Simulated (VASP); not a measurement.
Calculation: LDA (Ceperley-Alder, Perdew-Zunger), VASP's LDA PAW potentials (set 64) (plane waves; VASP).

VASP ran on this input.

### POSCAR
```
TiSe2
1
    3.4445139151     0.0000000000     0.0000000000
   -1.7222569576     2.9830366191     0.0000000000
    0.0000000000     0.0000000000     5.7990924411
Ti Se
1 2
Direct
  0.0000000000   0.0000000000   0.0000000000
  0.3333330000   0.6666670000   0.2550000000
  0.6666670000   0.3333330000   0.7450000000
```

KPOINTS:
```
Automatic
0
Gamma
 14 14 7
0 0 0
```

INCAR:
```
SYSTEM  =  TiSe2
PREC  =  Normal; ENCUT  =  400; LREAL  =  .FALSE.
LASPH  =  .TRUE.
EDIFF  =  1E-5; NELM  =  100; NELMIN  =  4
ALGO  =  Fast; LMAXMIX  =  4
ISMEAR  =  1; SIGMA  =  0.1
IBRION  =  2; NSW  =  20; ISIF  =  2
EDIFFG  =  -0.03
LWAVE  =  .FALSE.; LCHARG  =  .FALSE.
```

POTCAR, in this order: Ti_sv Se (LDA.64 set). Program: vasp_std.

What VASP printed:

**OSZICAR**
```
       N       E                     dE             d eps       ncg     rms          rms(c)
DAV:   1     0.176558752840E+03    0.17656E+03   -0.10264E+04  4624   0.124E+03
DAV:   2    -0.652818519315E+01   -0.18309E+03   -0.18104E+03  5152   0.338E+02
DAV:   3    -0.225042897513E+02   -0.15976E+02   -0.15643E+02  7016   0.942E+01
DAV:   4    -0.229136345590E+02   -0.40934E+00   -0.40920E+00  5808   0.154E+01
DAV:   5    -0.229281329876E+02   -0.14498E-01   -0.14498E-01  7120   0.235E+00    0.133E+01
RMM:   6    -0.211717053354E+02    0.17564E+01   -0.18088E+01  5901   0.348E+01    0.606E+00
RMM:   7    -0.202842912929E+02    0.88741E+00   -0.21087E+00  5518   0.156E+01    0.408E+00
RMM:   8    -0.203015802702E+02   -0.17289E-01   -0.15772E+00  5861   0.871E+00    0.181E+00
RMM:   9    -0.202753593671E+02    0.26221E-01   -0.40378E-01  5674   0.656E+00    0.108E+00
RMM:  10    -0.202772100977E+02   -0.18507E-02   -0.16191E-01  6582   0.238E+00    0.368E-01
RMM:  11    -0.202815451645E+02   -0.43351E-02   -0.62478E-02  6692   0.146E+00    0.189E-01
RMM:  12    -0.202855843323E+02   -0.40392E-02   -0.43064E-02  7062   0.958E-01    0.267E-01
RMM:  13    -0.202890787364E+02   -0.34944E-02   -0.33801E-02  6844   0.840E-01    0.528E-01
RMM:  14    -0.202894104498E+02   -0.33171E-03   -0.90218E-03  6657   0.485E-01    0.572E-01
RMM:  15    -0.202911296796E+02   -0.17192E-02   -0.68321E-03  6688   0.468E-01    0.832E-01
RMM:  16    -0.202908736749E+02    0.25600E-03   -0.23272E-03  6454   0.246E-01    0.771E-01
RMM:  17    -0.202915655825E+02   -0.69191E-03   -0.15079E-03  6626   0.236E-01    0.927E-01
RMM:  18    -0.202930315689E+02   -0.14660E-02   -0.17807E-03  6730   0.297E-01    0.117E+00
RMM:  19    -0.202889021015E+02    0.41295E-02   -0.13066E-02  7294   0.113E+00    0.224E-01
RMM:  20    -0.202889329836E+02   -0.30882E-04   -0.21585E-03  6585   0.336E-01    0.568E-02
RMM:  21    -0.202889528572E+02   -0.19874E-04   -0.26105E-04  6262   0.125E-01    0.391E-02
RMM:  22    -0.202889407813E+02    0.12076E-04   -0.67831E-05  5083   0.765E-02    0.319E-02
RMM:  23    -0.202889397502E+02    0.10311E-05   -0.42865E-05  4403   0.425E-02
   1 F= -.20288940E+02 E0= -.20289066E+02  d E =-.202889E+02
       N       E                     dE             d eps       ncg     rms          rms(c)
DAV:   1    -0.203193185695E+02   -0.30378E-01   -0.24802E+00  4864   0.761E+00    0.574E-01
RMM:   2    -0.203264521053E+02   -0.71335E-02   -0.87899E-02  5134   0.200E+00    0.429E-01
RMM:   3    -0.203269657586E+02   -0.51365E-03   -0.13033E-02  5731   0.922E-01    0.219E-01
RMM:   4    -0.203270149336E+02   -0.49175E-04   -0.26028E-03  5979   0.387E-01    0.172E-01
RMM:   5    -0.203270341263E+02   -0.19193E-04   -0.11487E-03  6023   0.260E-01    0.301E-02
RMM:   6    -0.203270680448E+02   -0.33919E-04   -0.42741E-04  6144   0.135E-01    0.153E-02
RMM:   7    -0.203270866865E+02   -0.18642E-04   -0.21867E-04  5506   0.800E-02    0.878E-03
RMM:   8    -0.203270932716E+02   -0.65851E-05   -0.84099E-05  4695   0.527E-02
   2 F= -.20327093E+02 E0= -.20327209E+02  d E =-.381535E-01
       N       E                     dE             d eps       ncg     rms          rms(c)
DAV:   1    -0.203308769719E+02   -0.37903E-02   -0.10224E+00  4680   0.488E+00    0.374E-01
RMM:   2    -0.203339017330E+02   -0.30248E-02   -0.36725E-02  5148   0.129E+00    0.260E-01
RMM:   3    -0.203341399754E+02   -0.23824E-03   -0.54938E-03  5773   0.602E-01    0.134E-01
RMM:   4    -0.203341536518E+02   -0.13676E-04   -0.11075E-03  6009   0.257E-01    0.108E-01
RMM:   5    -0.203341639824E+02   -0.10331E-04   -0.50914E-04  6024   0.169E-01    0.187E-02
RMM:   6    -0.203341788971E+02   -0.14915E-04   -0.19085E-04  5767   0.888E-02    0.106E-02
RMM:   7    -0.203341866336E+02   -0.77365E-05   -0.92897E-05  4849   0.540E-02
   3 F= -.20334187E+02 E0= -.20334272E+02  d E =-.452469E-01
```

File OUTCAR:
```
------------------------ aborting loop because EDIFF is reached ----------------------------------------
  FORCE on cell =-STRESS in cart. coord.  units (eV):
  Direction    XX          YY          ZZ          XY          YZ          ZX
  --------------------------------------------------------------------------------------
  Total       -0.1075745     -0.1075745     -0.0741496      0.0000000     -0.0000000      0.0000000
  in kB       -2.8924987     -2.8924989     -1.9937597      0.0000000     -0.0000000      0.0000000
  external PRESSURE =      -2.5929191 kB  Pullay stress =       0.0000000 kB
  volume of cell :       59.59
      direct lattice vectors                 reciprocal lattice vectors
     3.444513915  0.000000000  0.000000000     0.290316725  0.167614436  0.000000000
    -1.722256958  2.983036619  0.000000000     0.000000000  0.335228872  0.000000000
     0.000000000  0.000000000  5.799092441     0.000000000  0.000000000  0.172440776
  FREE ENERGIE OF THE ION-ELECTRON SYSTEM (eV)
  ---------------------------------------------------
  free  energy   TOTEN  =       -20.3341866336 eV

  energy  without entropy=      -20.3344421334  energy(sigma->0) =      -20.33427180

 reached required accuracy - stopping structural energy minimisation
```
(Selected blocks of OUTCAR.)

**CONTCAR**
```
TiSe2
   1.00000000000000
     3.4445139150999999    0.0000000000000000    0.0000000000000000
    -1.7222569576000000    2.9830366191000000    0.0000000000000000
     0.0000000000000000    0.0000000000000000    5.7990924411000000
  Ti              Se
     1     2
Direct
     0.0000000000000000    0.0000000000000000    0.0000000000000000
     0.3333330000000032    0.6666669999999968    0.2652934502127738
     0.6666669999999968    0.3333330000000032    0.7347065497872263
```

The compound is TiSe2 in the 1T layered structure. This run relaxes the ions in a fixed cell. Symmetry was kept, so distortions that lower it aren't found.
